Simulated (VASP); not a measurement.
# CsSbO3 (P6/mmm) in VASP: relaxation of cell and atoms with PBE

Aim: the relaxation of cell and atoms of CsSbO3 with PBE.

Everything below comes from runs of VASP 6.6.1. Logs are shortened: lines on timing, memory, paths and dates and some standing lists are left out, and cuts for length are marked.

### 1 The cell of the first run

It takes space group P6/mmm (No. 191, hexagonal). Conventional cell: a = 4.098 Å, b = 4.098 Å, c = 7.400 Å, α = 90.00°, β = 90.00°, γ = 120.00°. Around Cs (site symmetry 6/mmm) lie 2 Sb at 3.70 Å and 6 Cs at 4.10 Å and 12 O at 4.23 Å. Sb (site symmetry 6/mmm) is surrounded by 6 O at 2.05 Å. Around O (site symmetry mmm) lie 4 O at 2.05 Å and 2 Sb at 2.05 Å.

The cell was built by a generator and needn't be a form met in nature.

### 2 Relaxation of cell and atoms, PBE (random cell by space group and Wyckoff sites (P6/mmm, No. 191))

Contents of INCAR:

```
PREC = Accurate
ENCUT = 600
EDIFF = 1E-6
ISMEAR = 0
SIGMA = 0.1
LREAL = F
LASPH = T
NELM = 100
ALGO = Normal
ISIF = 3
LWAVE = F
LCHARG = F
GGA = PE
IBRION = 2
NSW = 90
EDIFFG = -0.04
```

Contents of KPOINTS:

```
Automatic mesh
0
Gamma
  6 6 4
```

Contents of POSCAR:

```
CsSbO3
1.0
    4.0975816500      0.0000000000      0.0000000000
   -2.0487908200      3.5486098000      0.0000000000
    0.0000000000      0.0000000000      7.3995577000
Cs Sb O
1 1 3
Direct
    0.0000000000      0.0000000000      0.5000000000
    0.0000000000      0.0000000000      0.0000000000
    0.5000000000      0.0000000000      0.0000000000
    0.0000000000      0.5000000000      0.0000000000
    0.5000000000      0.5000000000      0.0000000000
```

Potentials or basis: VASP PAW PBE potentials, release 64 (Cs_sv, Sb, O).

Run with:

```console
$ cat potpaw_PBE.64/Cs_sv/POTCAR potpaw_PBE.64/Sb/POTCAR potpaw_PBE.64/O/POTCAR > POTCAR
$ mpirun -np 1 vasp_std > vasp.out
```

OUTCAR:

```text
PREC = Accurate
   ENCUT = 600
   EDIFF = 1E-6
   ISMEAR = 0
   LREAL = F
   LASPH = T
   NELM = 100
   ISIF = 3
   GGA = PE
   IBRION = 2
   NSW = 90
   EDIFFG = -0.04

 ion  position               nearest neighbor table
   1  0.000  0.000  0.500-
   2  0.000  0.000  0.000-   4 2.05   4 2.05   5 2.05   5 2.05   3 2.05   3 2.05
   3  0.500  0.000  0.000-   2 2.05   2 2.05
   4  0.000  0.500  0.000-   2 2.05   2 2.05
   5  0.500  0.500  0.000-   2 2.05   2 2.05

  LATTYP: Found a hexagonal cell.
 ALAT       =     4.0975816500
 C/A-ratio  =     1.8058353273

  Lattice vectors:

 A1 = (   4.0975816500,   0.0000000000,   0.0000000000)
 A2 = (  -2.0487908200,   3.5486098000,   0.0000000000)
 A3 = (   0.0000000000,   0.0000000000,   7.3995577000)

Analysis of symmetry for initial positions (statically):
=====================================================================
 Subroutine PRICEL returns:
 Original cell was already a primitive cell.

 Routine SETGRP: Setting up the symmetry group for a
 hexagonal supercell.

 Subroutine GETGRP returns: Found 24 space group operations
 (whereof 24 operations were pure point group operations)
 out of a pool of 24 trial point group operations.

The static configuration has the point symmetry D_6h.

Analysis of symmetry for dynamics (positions and initial velocities):
=====================================================================
 Subroutine PRICEL returns:
 Original cell was already a primitive cell.

 Routine SETGRP: Setting up the symmetry group for a
 hexagonal supercell.

 Subroutine GETGRP returns: Found 24 space group operations
 (whereof 24 operations were pure point group operations)
 out of a pool of 24 trial point group operations.

The dynamic configuration has the point symmetry D_6h.

 Subroutine INISYM returns: Found 24 space group operations
 (whereof 24 operations are pure point group operations),
 and found     1 'primitive' translations

----------------------------------------------------------------------------------------

                                     Primitive cell

  volume of cell :     107.5949

  direct lattice vectors                    reciprocal lattice vectors
     4.097581650  0.000000000  0.000000000     0.244046388  0.140900247  0.000000000
    -2.048790820  3.548609800  0.000000000     0.000000000  0.281800496  0.000000000
     0.000000000  0.000000000  7.399557700     0.000000000  0.000000000  0.135143213

  length of vectors
     4.097581650  4.097581645  7.399557700     0.281800495  0.281800496  0.135143213

  position of ions in fractional coordinates (direct lattice)
     0.000000000  0.000000000  0.500000000
     0.000000000  0.000000000  0.000000000
     0.500000000  0.000000000  0.000000000
     0.000000000  0.500000000  0.000000000
     0.500000000  0.500000000  0.000000000

  ion indices of the primitive-cell ions
   primitive index   ion index
                 1           1
                 2           2
                 3           3
                 4           4
                 5           5

----------------------------------------------------------------------------------------

 KPOINTS: Automatic mesh

Automatic generation of k-mesh.
 Grid dimensions read from file:
 generate k-points for:    6    6    4

 Generating k-lattice:

  Cartesian coordinates                     Fractional coordinates (reciprocal lattice)
     0.040674398  0.023483375  0.000000000     0.166666667  0.000000000  0.000000000
     0.000000000  0.046966749  0.000000000     0.000000000  0.166666667  0.000000000
     0.000000000  0.000000000  0.033785803     0.000000000  0.000000000  0.250000000

  Length of vectors
     0.046966749  0.046966749  0.033785803

  Shift w.r.t. Gamma in fractional coordinates (k-lattice)
     0.000000000  0.000000000  0.000000000

 Subroutine IBZKPT returns following result:
 ===========================================

 Found     21 irreducible k-points:

 Following reciprocal coordinates:
            Coordinates               Weight
  0.000000  0.000000  0.000000      1.000000
  0.166667 -0.000000  0.000000      6.000000
  0.333333  0.000000  0.000000      6.000000
  0.500000  0.000000  0.000000      3.000000
  0.166667  0.166667  0.000000      6.000000
  0.333333  0.166667  0.000000     12.000000
[... 13 lines left out ...]
  0.333333  0.166667  0.500000     12.000000
  0.333333  0.333333  0.500000      2.000000
   k-points           NKPTS =     21   k-points in BZ     NKDIM =     21   number of bands    NBANDS=     20
   number of dos      NEDOS =    301   number of ions     NIONS =      5
   total plane-waves  NPLWV =  77760
   dimension x,y,z NGX =    36 NGY =   36 NGZ =   60
   dimension x,y,z NGXF=    72 NGYF=   72 NGZF=  120
   ions per type =               1   1   3
   NGX,Y,Z   is equivalent  to a cutoff of  14.61, 14.61, 13.48 a.u.
   NGXF,Y,Z  is equivalent  to a cutoff of  29.21, 29.21, 26.96 a.u.
 SYSTEM =  unknown system
   PREC   = accura    normal or accurate (medium, high low for compatibility)
   ISTART =      0    job   : 0-new  1-cont  2-samecut
   ICHARG =      2    charge: 1-file 2-atom 10-const
   ISPIN  =      1    spin polarized calculation?
   LNONCOLLINEAR =      F non collinear calculations
   LSORBIT =      F    spin-orbit coupling
   LASPH  =      T    aspherical Exc in radial PAW
   ENCUT  =  600.0 eV  44.10 Ry    6.64 a.u.   8.18  8.18 14.78*2*pi/ulx,y,z
   NELM   =    100;   NELMIN=  2; NELMDL= -5     # of ELM steps
   EDIFF  = 0.1E-05   stopping-criterion for ELM
   LREAL  =      F    real-space projection
   EDIFFG = -.4E-01   stopping-criterion for IOM
   NSW    =     90    number of steps for IOM
   IBRION =      2    ionic relax: 0-MD 1-quasi-New 2-CG
   NFREE  =      1    steps in history (QN), initial steepest desc. (CG)
   ISIF   =      3    stress and relaxation
   ISYM   =      2    0-nonsym 1-usesym 2-fastsym
   POTIM  = 0.5000    time-step for ionic-motion
   TEBEG  =    0.0;   TEEND  =   0.0 temperature during run
   PSTRESS=    0.0 pullay stress
   NELECT =      32.0000    total number of electrons
   NUPDOWN=      -1.0000    fix difference up-down
   EMIN   =  10.00;   EMAX   =-10.00  energy-range for DOS
   EFERMI =   0.00;   METHOD = LEGACY
   ISMEAR =     0;   SIGMA  =   0.10  broadening in eV -4-tet -1-fermi 0-gaus
   EFERMI_NEDOS =   21; number of points for ismear=-14 and -15
   IALGO  =     38    algorithm
   IMIX   =      4    mixing-type and parameters
     AMIX     =   0.40;   BMIX     =  1.00
     AMIX_MAG =   1.60;   BMIX_MAG =  1.00
  volume/ion in A,a.u.               =      21.52       145.22
  Fermi-wavevector in a.u.,A,eV,Ry     =   1.092767  2.065030 16.247260  1.194140
  Thomas-Fermi vector in A             =   2.229039
   LORBIT       =      0    0 simple, 1 ext, 2 COOP (PROOUT), +10 PAW based schemes
   GGA     = PE    functional components
   LHFCALC =     F    Hartree Fock is set to
   AEXX    =    0.0000 exact exchange contribution
   IVDW    =     0    specifies the selected vdW correction
   LEPSILON=     F    determine dielectric tensor
   LRPA    =     F    only Hartree local field effects (RPA)
 conjugate gradient relaxation of ions
 non-spin polarized calculation
 Gauss-broadening in eV      SIGMA  =   0.10
  energy-cutoff  :      600.00
  volume of cell :      107.59
 maximum number of plane-waves:      3612
 NGX is ok and might be reduce to    36
   NGX = 17   NGY = 17   NGZ = 29

--------------------------------------- Ionic step        1  -------------------------------------------

 number of electron      31.9999984 magnetization

 Free energy of the ion-electron system (eV)
  ---------------------------------------------------
  ext. energy  EPLUGINS =         0.00000000
  ---------------------------------------------------
  free energy    TOTEN  =       -17.34871710 eV

  energy without entropy =      -17.32944306  energy(sigma->0) =      -17.33908008

------------------------ aborting loop because EDIFF is reached ----------------------------------------

  FORCE on cell =-STRESS in cart. coord.  units (eV):
  Direction    XX          YY          ZZ          XY          YZ          ZX
  --------------------------------------------------------------------------------------
  -------------------------------------------------------------------------------------
  Total       19.9719541     19.9719540     -1.0656726      0.0000000     -0.0000000      0.0000000
  in kB      297.3990083    297.3990078    -15.8687521      0.0000004     -0.0000000      0.0000000
  external PRESSURE =     192.9764214 kB  Pullay stress =       0.0000000 kB

 VOLUME and BASIS-vectors are now :
 -----------------------------------------------------------------------------
  energy-cutoff  :      600.00
  volume of cell :      107.59
      direct lattice vectors                 reciprocal lattice vectors
     4.097581650  0.000000000  0.000000000     0.244046388  0.140900247  0.000000000
    -2.048790820  3.548609800  0.000000000     0.000000000  0.281800496  0.000000000
     0.000000000  0.000000000  7.399557700     0.000000000  0.000000000  0.135143213
[... 274 lines left out ...]
 POSITION                                       TOTAL-FORCE (eV/Angst)
 -----------------------------------------------------------------------------------
     -0.00000      0.00000      3.30699         0.000000      0.000000      0.000000
      0.00000      0.00000     -0.00000         0.000000      0.000000      0.000000
      2.28552      0.00000     -0.00000        -0.000000     -0.000000      0.000000
     -1.14276      1.97932      6.61399        -0.000000      0.000000      0.000000
      1.14276      1.97932     -0.00000         0.000000     -0.000000      0.000000
 -----------------------------------------------------------------------------------
    total drift:                                0.000000      0.000000     -0.000000

  FREE ENERGIE OF THE ION-ELECTRON SYSTEM (eV)
  ---------------------------------------------------
  free  energy   TOTEN  =       -19.4682956034 eV

  energy  without entropy=      -19.4559200186  energy(sigma->0) =      -19.46210781

--------------------------------------- Ionic step        9  -------------------------------------------

 number of electron      32.0000007 magnetization

 Free energy of the ion-electron system (eV)
  ---------------------------------------------------
  ext. energy  EPLUGINS =         0.00000000
  ---------------------------------------------------
  free energy    TOTEN  =       -19.46964000 eV

  energy without entropy =      -19.45732458  energy(sigma->0) =      -19.46348229

 E-fermi :   3.1335     XC(G=0):  -8.1374

 val. band max:        3.1234394276   @ k =   0.3333   0.3333   0.5000
 cond. band min:       3.1435598251   @ k =   0.5000   0.0000   0.5000
 fundamental gap:      0.0201203975
 Fermi energy:         3.1335143716

 k-point     1 :       0.0000    0.0000    0.0000
  band No.  band energies     occupation
      1     -20.5602      2.00000
      2     -15.9409      2.00000
      3     -13.1418      2.00000
      4     -13.1418      2.00000
      5      -7.5267      2.00000
      6      -7.2085      2.00000
[... 12 lines left out ...]
     19       4.9451      0.00000
     20       6.4041      0.00000
[... 480 lines left out ...]
 POSITION                                       TOTAL-FORCE (eV/Angst)
 -----------------------------------------------------------------------------------
     -0.00000      0.00000      3.30974        -0.000000     -0.000000      0.000000
      0.00000      0.00000     -0.00000         0.000000     -0.000000      0.000000
      2.29285      0.00000      6.61948        -0.000000      0.000000      0.000000
     -1.14642      1.98566     -0.00000        -0.000000     -0.000000      0.000000
      1.14642      1.98566      6.61948        -0.000000      0.000000      0.000000
 -----------------------------------------------------------------------------------
    total drift:                               -0.000000      0.000000      0.000000

  FREE ENERGIE OF THE ION-ELECTRON SYSTEM (eV)
  ---------------------------------------------------
  free  energy   TOTEN  =       -19.4696400033 eV

  energy  without entropy=      -19.4573245762  energy(sigma->0) =      -19.46348229

 reached required accuracy - stopping structural energy minimisation
```

Run time: 5.6 min. Hardware: 1 thread of Intel Xeon Platinum 8259CL at 2.50GHz (Skylake/Cascade Lake), shared host; peak memory 0.31 GiB.

Results:

```yaml
Free_energy: -19.4696 eV
Relaxed_volume: 24.11 Å³/atom
Relaxed_cell: a = 4.586 Å, b = 4.586 Å, c = 6.619 Å, α = 90.00°, β = 90.00°, γ = 120.00°
Space_group_after_relaxing_to_0.05_Å: P6/mmm (No. 191)
Energy_gained_by_relaxing: 424.2 meV/atom
Ionic_steps: 9
Pressure_after_relaxing: 0.0 GPa
Band_gap_on_the_k_mesh: none (metal or under the smearing width)
```

Step by step:
| step | energy change (eV) | largest force (eV/Å) | pressure (GPa) | volume (Å³) |
| --- | --- | --- | --- | --- |
| 1 | 0.0000 | 0.0000 | 19.30 | 107.59 |
| 2 | -1.4563 | 0.0000 | -6.21 | 151.48 |
| 3 | -1.9251 | 0.0000 | -0.89 | 132.86 |
| 4 | -1.9261 | 0.0000 | -1.25 | 133.74 |
| 5 | -1.9982 | 0.0000 | -1.18 | 130.62 |
| 6 | -2.1189 | 0.0000 | -0.43 | 121.18 |
| 7 | -2.1190 | 0.0000 | -0.49 | 121.59 |
| 8 | -2.1196 | 0.0000 | 0.36 | 119.68 |
| 9 | -2.1209 | 0.0000 | -0.03 | 120.55 |

Final structure:
```xyz
5
Lattice="4.5857 0.0000 0.0000 -2.2928 3.9713 0.0000 0.0000 0.0000 6.6195" Properties=species:S:1:pos:R:3 pbc="T T T"
Cs    0.0000    0.0000    3.3097
Sb    0.0000    0.0000    0.0000
O     2.2928    0.0000    6.6195
O    -1.1464    1.9857    0.0000
O     1.1464    1.9857    6.6195
```

Levels at points of the mesh, in eV from the Fermi level:
```csv
k point,band 14,band 15,band 16,band 17,band 18,band 19
"(0.00, 0.00, 0.00)",-1.45,-0.81,0.13,0.73,0.73,1.81
"(0.50, 0.00, 0.00)",-1.87,-1.54,-0.37,0.59,0.94,1.31
"(0.00, 0.00, 0.50)",-1.47,-0.81,0.15,0.64,0.73,0.73
"(0.50, 0.00, 0.50)",-1.88,-1.50,-0.41,0.01,0.59,1.51
```

The run has no spin-orbit coupling, so splittings on Cs, Sb are missing.
